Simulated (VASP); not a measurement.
# LiF (F-43m) in VASP: further runs

Runs on LiF. Level: PBEsol. Tasks: single point, relaxation of cell and atoms.

Program: VASP 6.6.1. These are calculated values, not measurements. Logs are shortened: lines on timing, memory, paths and dates and some standing lists are left out, and cuts for length are marked.

## Step 1: The cell of the first run

The structure is cubic, space group F-43m (No. 216). Conventional cell: a = 4.311 Å, b = 4.311 Å, c = 4.311 Å, α = 90.00°, β = 90.00°, γ = 90.00°. Within 2.5 Å of Li (site symmetry -43m) lie 4 F at 1.87 Å. Within 2.5 Å of F (site symmetry -43m) lie 4 Li at 1.87 Å.

## Step 2: Single point, PBEsol

Input file INCAR:

```
SYSTEM = LiF
  PREC = Accurate
  ENCUT = 520
  EDIFF = 1E-6
  ISMEAR = 0
  SIGMA = 0.02
  LREAL = .False.
  LASPH = .True.
  NELM = 80
  ALGO = Normal
  ISIF = 2
  LWAVE = .False.
  LCHARG = .False.
  GGA = PS
  NBANDS = 12
```

Input file KPOINTS:

```
Automatic mesh
0
Gamma
  8 8 8
  0 0 0
```

Input file POSCAR:

```
LiF
1.0
    0.0000000000      2.1556418767      2.1556418767
    2.1556418767      0.0000000000      2.1556418767
    2.1556418767      2.1556418767      0.0000000000
Li F
1 1
Direct
    0.0000000000      0.0000000000      0.0000000000
    0.2500000000      0.2500000000      0.2500000000
```

Potentials or basis: VASP PAW PBE potentials, release 64 (Li_sv, F).

Command:

```console
> cat potpaw_PBE.64/Li_sv/POTCAR potpaw_PBE.64/F/POTCAR > POTCAR
> mpirun -np 1 vasp_std > vasp.out
```

OUTCAR:

```text
SYSTEM = LiF
   PREC = Accurate
   ENCUT = 520
   EDIFF = 1E-6
   ISMEAR = 0
   LREAL = .False.
   LASPH = .True.
   NELM = 80
   ISIF = 2
   GGA = PS

 ion  position               nearest neighbor table
   1  0.000  0.000  0.000-   2 1.87   2 1.87   2 1.87   2 1.87
   2  0.250  0.250  0.250-   1 1.87   1 1.87   1 1.87   1 1.87

  LATTYP: Found a face centered cubic cell.
 ALAT       =     4.3112837534

  Lattice vectors:

 A1 = (   0.0000000000,   2.1556418767,   2.1556418767)
 A2 = (   2.1556418767,   0.0000000000,   2.1556418767)
 A3 = (   2.1556418767,   2.1556418767,   0.0000000000)

Analysis of symmetry for initial positions (statically):
=====================================================================
 Subroutine PRICEL returns:
 Original cell was already a primitive cell.

 Routine SETGRP: Setting up the symmetry group for a
 face centered cubic supercell.

 Subroutine GETGRP returns: Found 24 space group operations
 (whereof 24 operations were pure point group operations)
 out of a pool of 48 trial point group operations.

The static configuration has the point symmetry T_d .

Analysis of symmetry for dynamics (positions and initial velocities):
=====================================================================
 Subroutine PRICEL returns:
 Original cell was already a primitive cell.

 Routine SETGRP: Setting up the symmetry group for a
 face centered cubic supercell.

 Subroutine GETGRP returns: Found 24 space group operations
 (whereof 24 operations were pure point group operations)
 out of a pool of 48 trial point group operations.

The dynamic configuration has the point symmetry T_d .

 Subroutine INISYM returns: Found 24 space group operations
 (whereof 24 operations are pure point group operations),
 and found     1 'primitive' translations

----------------------------------------------------------------------------------------

                                     Primitive cell

  volume of cell :      20.0336

  direct lattice vectors                    reciprocal lattice vectors
     0.000000000  2.155641877  2.155641877    -0.231949474  0.231949474  0.231949474
     2.155641877  0.000000000  2.155641877     0.231949474 -0.231949474  0.231949474
     2.155641877  2.155641877  0.000000000     0.231949474  0.231949474 -0.231949474

  length of vectors
     3.048537978  3.048537978  3.048537978     0.401748274  0.401748274  0.401748274

  position of ions in fractional coordinates (direct lattice)
     0.000000000  0.000000000  0.000000000
     0.250000000  0.250000000  0.250000000

  ion indices of the primitive-cell ions
   primitive index   ion index
                 1           1
                 2           2

----------------------------------------------------------------------------------------

 KPOINTS: Automatic mesh

Automatic generation of k-mesh.
 Grid dimensions read from file:
 generate k-points for:    8    8    8

 Generating k-lattice:

  Cartesian coordinates                     Fractional coordinates (reciprocal lattice)
    -0.028993684  0.028993684  0.028993684     0.125000000  0.000000000  0.000000000
     0.028993684 -0.028993684  0.028993684     0.000000000  0.125000000  0.000000000
     0.028993684  0.028993684 -0.028993684     0.000000000  0.000000000  0.125000000

  Length of vectors
     0.050218534  0.050218534  0.050218534

  Shift w.r.t. Gamma in fractional coordinates (k-lattice)
     0.000000000  0.000000000  0.000000000

 Subroutine IBZKPT returns following result:
 ===========================================

 Found     29 irreducible k-points:

 Following reciprocal coordinates:
            Coordinates               Weight
  0.000000  0.000000  0.000000      1.000000
  0.125000  0.000000  0.000000      8.000000
  0.250000  0.000000  0.000000      8.000000
  0.375000  0.000000  0.000000      8.000000
  0.500000  0.000000  0.000000      4.000000
  0.125000  0.125000  0.000000      6.000000
[... 16 lines left out ...]
  0.500000  0.250000  0.125000     48.000000
 -0.375000  0.250000  0.125000     24.000000
 [... further k-points ...]
   k-points           NKPTS =     29   k-points in BZ     NKDIM =     29   number of bands    NBANDS=     12
   number of dos      NEDOS =    301   number of ions     NIONS =      2
   total plane-waves  NPLWV =  13824
   dimension x,y,z NGX =    24 NGY =   24 NGZ =   24
   dimension x,y,z NGXF=    48 NGYF=   48 NGZF=   48
   ions per type =               1   1
   NGX,Y,Z   is equivalent  to a cutoff of  13.09, 13.09, 13.09 a.u.
   NGXF,Y,Z  is equivalent  to a cutoff of  26.18, 26.18, 26.18 a.u.
 SYSTEM =  LiF
   PREC   = accura    normal or accurate (medium, high low for compatibility)
   ISTART =      0    job   : 0-new  1-cont  2-samecut
   ICHARG =      2    charge: 1-file 2-atom 10-const
   ISPIN  =      1    spin polarized calculation?
   LNONCOLLINEAR =      F non collinear calculations
   LSORBIT =      F    spin-orbit coupling
   LASPH  =      T    aspherical Exc in radial PAW
   ENCUT  =  520.0 eV  38.22 Ry    6.18 a.u.   5.67  5.67  5.67*2*pi/ulx,y,z
   NELM   =     80;   NELMIN=  2; NELMDL= -5     # of ELM steps
   EDIFF  = 0.1E-05   stopping-criterion for ELM
   LREAL  =      F    real-space projection
   EDIFFG = 0.1E-04   stopping-criterion for IOM
   NSW    =      0    number of steps for IOM
   IBRION =     -1    ionic relax: 0-MD 1-quasi-New 2-CG
   NFREE  =      0    steps in history (QN), initial steepest desc. (CG)
   ISIF   =      2    stress and relaxation
   ISYM   =      2    0-nonsym 1-usesym 2-fastsym
   POTIM  = 0.5000    time-step for ionic-motion
   TEBEG  =    0.0;   TEEND  =   0.0 temperature during run
   PSTRESS=    0.0 pullay stress
   NELECT =      10.0000    total number of electrons
   NUPDOWN=      -1.0000    fix difference up-down
   EMIN   =  10.00;   EMAX   =-10.00  energy-range for DOS
   EFERMI =   0.00;   METHOD = LEGACY
   ISMEAR =     0;   SIGMA  =   0.02  broadening in eV -4-tet -1-fermi 0-gaus
   EFERMI_NEDOS =   21; number of points for ismear=-14 and -15
   IALGO  =     38    algorithm
   IMIX   =      4    mixing-type and parameters
     AMIX     =   0.40;   BMIX     =  1.00
     AMIX_MAG =   1.60;   BMIX_MAG =  1.00
  volume/ion in A,a.u.               =      10.02        67.60
  Fermi-wavevector in a.u.,A,eV,Ry     =   1.298638  2.454071 22.945702  1.686462
  Thomas-Fermi vector in A             =   2.429954
   LORBIT       =      0    0 simple, 1 ext, 2 COOP (PROOUT), +10 PAW based schemes
   GGA     = PS    functional components
   LHFCALC =     F    Hartree Fock is set to
   AEXX    =    0.0000 exact exchange contribution
   IVDW    =     0    specifies the selected vdW correction
   LEPSILON=     F    determine dielectric tensor
   LRPA    =     F    only Hartree local field effects (RPA)
 non-spin polarized calculation
 Gauss-broadening in eV      SIGMA  =   0.02
  energy-cutoff  :      520.00
  volume of cell :       20.03
 maximum number of plane-waves:       560
   NGX = 11   NGY = 11   NGZ = 11

 number of electron      10.0000000 magnetization

 number of electron       9.9999985 magnetization

 Free energy of the ion-electron system (eV)
  ---------------------------------------------------
  ext. energy  EPLUGINS =         0.00000000
  ---------------------------------------------------
  free energy    TOTEN  =        -9.78027208 eV

  energy without entropy =       -9.78027208  energy(sigma->0) =       -9.78027208

 E-fermi :  -2.5603     XC(G=0):  -8.9946

 val. band max:       -2.6752118123   @ k =   0.0000   0.0000   0.0000
 cond. band min:       4.9878767703   @ k =   0.0000   0.0000   0.0000
 fundamental gap:      7.6630885826
 Fermi energy:        -2.5603185627

 k-point     1 :       0.0000    0.0000    0.0000
  band No.  band energies     occupation
      1     -42.3810      2.00000
      2     -21.8691      2.00000
      3      -2.6752      2.00000
      4      -2.6752      2.00000
      5      -2.6752      2.00000
      6       4.9879      0.00000
      7      16.5522      0.00000
      8      16.5522      0.00000
      9      16.5523      0.00000
     10      25.0657      0.00000
     11      25.0657      0.00000
     12      25.0657      0.00000

 k-point     2 :       0.1250    0.0000    0.0000
  band No.  band energies     occupation
      1     -42.3753      2.00000
      2     -21.8437      2.00000
      3      -3.0128      2.00000
      4      -2.7145      2.00000
      5      -2.7145      2.00000
      6       5.4271      0.00000
      7      16.1674      0.00000
      8      16.6320      0.00000
      9      16.6320      0.00000
     10      23.5331      0.00000
     11      23.5604      0.00000
     12      23.5604      0.00000

 k-point     3 :       0.2500    0.0000    0.0000
  band No.  band energies     occupation
      1     -42.3616      2.00000
      2     -21.7811      2.00000
      3      -3.7504      2.00000
      4      -2.8071      2.00000
      5      -2.8071      2.00000
      6       6.5656      0.00000
      7      14.8434      0.00000
      8      16.6216      0.00000
      9      16.6217      0.00000
     10      22.7925      0.00000
     11      22.7925      0.00000
     12      23.1705      0.00000

 k-point     4 :       0.3750    0.0000    0.0000
  band No.  band energies     occupation
      1     -42.3478      2.00000
      2     -21.7158      2.00000
      3      -4.4112      2.00000
      4      -2.8965      2.00000
      5      -2.8965      2.00000
      6       8.0489      0.00000
      7      13.0763      0.00000
      8      16.3530      0.00000
      9      16.3530      0.00000
     10      23.1941      0.00000
     11      23.1942      0.00000
     12      23.3185      0.00000

 k-point     5 :       0.5000    0.0000    0.0000
  band No.  band energies     occupation
      1     -42.3421      2.00000
      2     -21.6877      2.00000
      3      -4.6683      2.00000
      4      -2.9326      2.00000
      5      -2.9326      2.00000
      6       9.0210      0.00000
      7      12.0006      0.00000
      8      16.1921      0.00000
      9      16.1922      0.00000
     10      23.2582      0.00000
     11      23.6053      0.00000
     12      23.6053      0.00000
[... 228 lines left out ...]
      1     -42.3293      2.00000
      2     -21.6344      2.00000
      3      -4.0763      2.00000
      4      -3.4722      2.00000
      5      -3.4721      2.00000
      6       7.6691      0.00000
      7      12.9961      0.00000
      8      16.5481      0.00000
      9      16.5481      0.00000
     10      18.7095      0.00000
     11      23.6325      0.00000
     12      31.5664      0.00000

 k-point    22 :       0.3750    0.2500    0.1250
  band No.  band energies     occupation
      1     -42.3513      2.00000
      2     -21.7345      2.00000
      3      -3.8777      2.00000
      4      -3.1651      2.00000
      5      -2.9270      2.00000
      6       7.2232      0.00000
      7      14.2543      0.00000
      8      16.0774      0.00000
      9      17.1353      0.00000
     10      18.9572      0.00000
     11      24.8827      0.00000
     12      26.8583      0.00000

 k-point    23 :       0.5000    0.2500    0.1250
  band No.  band energies     occupation
      1     -42.3403      2.00000
      2     -21.6816      2.00000
      3      -4.2760      2.00000
      4      -3.2986      2.00000
      5      -3.0470      2.00000
      6       8.4685      0.00000
      7      12.5635      0.00000
      8      15.8668      0.00000
      9      16.8934      0.00000
     10      19.8871      0.00000
     11      24.4582      0.00000
     12      27.0395      0.00000

 k-point    24 :      -0.3750    0.2500    0.1250
  band No.  band energies     occupation
      1     -42.3358      2.00000
      2     -21.6595      2.00000
      3      -4.4474      2.00000
      4      -3.3129      2.00000
      5      -3.1265      2.00000
      6       9.3622      0.00000
      7      11.5605      0.00000
      8      15.7405      0.00000
      9      16.7552      0.00000
     10      20.2969      0.00000
     11      24.3927      0.00000
     12      27.4774      0.00000

 [... further k-points ...]

------------------------ aborting loop because EDIFF is reached ----------------------------------------

  FORCE on cell =-STRESS in cart. coord.  units (eV):
  Direction    XX          YY          ZZ          XY          YZ          ZX
  --------------------------------------------------------------------------------------
  -------------------------------------------------------------------------------------
  Total       -0.0037260     -0.0037260     -0.0037260     -0.0000000      0.0000000      0.0000000
  in kB       -0.2979848     -0.2979848     -0.2979848     -0.0000000      0.0000000      0.0000000
  external PRESSURE =      -0.2979848 kB  Pullay stress =       0.0000000 kB

 VOLUME and BASIS-vectors are now :
 -----------------------------------------------------------------------------
  energy-cutoff  :      520.00
  volume of cell :       20.03
      direct lattice vectors                 reciprocal lattice vectors
     0.000000000  2.155641877  2.155641877    -0.231949474  0.231949474  0.231949474
     2.155641877  0.000000000  2.155641877     0.231949474 -0.231949474  0.231949474
     2.155641877  2.155641877  0.000000000     0.231949474  0.231949474 -0.231949474

 POSITION                                       TOTAL-FORCE (eV/Angst)
 -----------------------------------------------------------------------------------
      0.00000      0.00000      0.00000        -0.000000     -0.000000     -0.000000
      1.07782      1.07782      1.07782         0.000000      0.000000      0.000000
 -----------------------------------------------------------------------------------
    total drift:                               -0.000000     -0.000000     -0.000000

  FREE ENERGIE OF THE ION-ELECTRON SYSTEM (eV)
  ---------------------------------------------------
  free  energy   TOTEN  =        -9.7802720811 eV

  energy  without entropy=       -9.7802720811  energy(sigma->0) =       -9.78027208
```

Wall time 3.9 s (1 thread of AMD EPYC 9R45 (Zen 5), shared host); peak memory 0.1 GiB.

Results:

- Free energy: -9.7803 eV
- Band gap on the k mesh: 7.66 eV

Caveat: the cutoff is under 1.25 times the usual one of these potentials, so pressure, stress and relaxed cells hold a basis-set (Pulay) error; the PAW data sets were made with another functional, which shifts forces and pressure a little. A k mesh can miss the band edges.

## Step 3: Relaxation of cell and atoms, PBEsol

Input file INCAR:

```
ALGO = Normal
EDIFF = 1E-6
EDIFFG = -0.005
ENCUT = 600
GGA = PS
IBRION = 2
ISIF = 3
ISMEAR = 0
LASPH = T
LCHARG = F
LREAL = F
LWAVE = F
NELM = 80
NSW = 100
PREC = Accurate
SIGMA = 0.02
```

Input file KPOINTS:

```
k-points
0
Gamma
  8 8 8
```

POSCAR is that of step 2.

Potentials or basis: VASP PAW PBE potentials, release 64 (Li_sv, F).

Command:

```console
> cat potpaw_PBE.64/Li_sv/POTCAR potpaw_PBE.64/F/POTCAR > POTCAR
> mpirun -np 1 vasp_std > vasp.out
```

It took 5.6 s on 1 thread of AMD EPYC 9R45 (Zen 5), shared host; peak memory 0.1 GiB.

Results (log left out):

```
Free energy                           : -9.7833 eV
Relaxed volume                        : 9.98 Å³/atom
Relaxed cell                          : a = 3.044 Å, b = 3.044 Å, c = 3.044 Å, α = 60.00°, β = 60.00°, γ = 60.00°
Space group after relaxing (to 0.1 Å) : F-43m (No. 216)
Energy gained by relaxing             : 0.0 meV/atom
Ionic steps                           : 3
Pressure after relaxing               : 0.0 GPa
Band gap on the k mesh                : 7.69 eV
```

Final structure:
```
Li F
1.0
     0.00000    2.15274    2.15274
     2.15274    0.00000    2.15274
     2.15274    2.15274    0.00000
Li F
1 1
Direct
  0.00000 0.00000 0.00000
  0.25000 0.25000 0.25000
```

Levels at points of the mesh, in eV from the valence-band top:
```
           k point  band 1  band 2  band 3  band 4  band 5  band 6  band 7  band 8  band 9
(0.00, 0.00, 0.00)  -39.69  -19.20    0.00    0.00    0.00    7.69   19.26   19.26   19.26
(0.50, 0.00, 0.00)  -39.65  -19.02   -2.00   -0.26   -0.26   11.72   14.71   18.90   18.90
(0.50, 0.50, 0.00)  -39.64  -18.97   -1.41   -0.80   -0.80   10.36   15.70   19.27   19.27
```

Caveat: the cutoff is under 1.25 times the usual one of these potentials, so pressure, stress and relaxed cells hold a basis-set (Pulay) error; the PAW data sets were made with another functional, which shifts forces and pressure a little. A k mesh can miss the band edges.
